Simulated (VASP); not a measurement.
An input for the unnamed code (written as the equivalent of a VASP run, and not itself run):

Unnamed-code input:
```yaml
crystal:
  lattice:
    - [1.4430343, -2.4994083, 0.0000000]
    - [1.4430343, 2.4994083, 0.0000000]
    - [0.0000000, 0.0000000, 3.1605285]
  atoms:
    - { symbol: Al, position: [1.0000000, 1.0000000, 1.0000000] }
    - { symbol: B, position: [0.3333330, 0.6666670, 0.5000000] }
    - { symbol: B, position: [0.6666670, 0.3333330, 0.5000000] }
kpoints:
  mp_grid: { grid: [12, 12, 8] }
hamiltonian:
  xc: pbe
  pseudopotentials: { kind: paw }
scf:
  occupations: { method: methfessel_paxton, width: 0.1 }
  max_iter: 100
output: { forces: true, stress: true, eigenvalues: true }
```

Question: Write the VASP files for the same calculation (PBE).

Answer: Several could match; the one computed here: 
**INCAR**
```
ALGO = Normal
EDIFF = 1E-7
ENCUT = 600
GGA = PE
ISIF = 2
ISMEAR = 1
LASPH = .True.
LCHARG = .False.
LREAL = .False.
LWAVE = .False.
NELM = 100
PREC = Accurate
SIGMA = 0.1
SYSTEM = AlB2
```

**KPOINTS**
```
Automatic
0
Gamma
  12 12 8
0 0 0
```

POSCAR:
```
AlB2
1
    1.4430342932    -2.4994082678     0.0000000000
    1.4430342932     2.4994082678     0.0000000000
    0.0000000000     0.0000000000     3.1605285132
Al B
1 2
Direct
  1.0000000000   1.0000000000   1.0000000000
  0.3333330000   0.6666670000   0.5000000000
  0.6666670000   0.3333330000   0.5000000000
```

POTCAR, in this order: Al B (PBE.64 set). Program: vasp_std.

The two are equivalent in intent, not identical: each code has its own PAW files, so the cut-off isn't converted (ENCUT is set for VASP's; basis.ecutwfc is left out, and the unnamed code then takes the one that its files recommend); the unnamed code stops its SCF on the density residual and VASP on the energy change (EDIFF).

The compound is AlB2 in the AlB2 type structure. This cell was strained or had an atom moved on purpose.
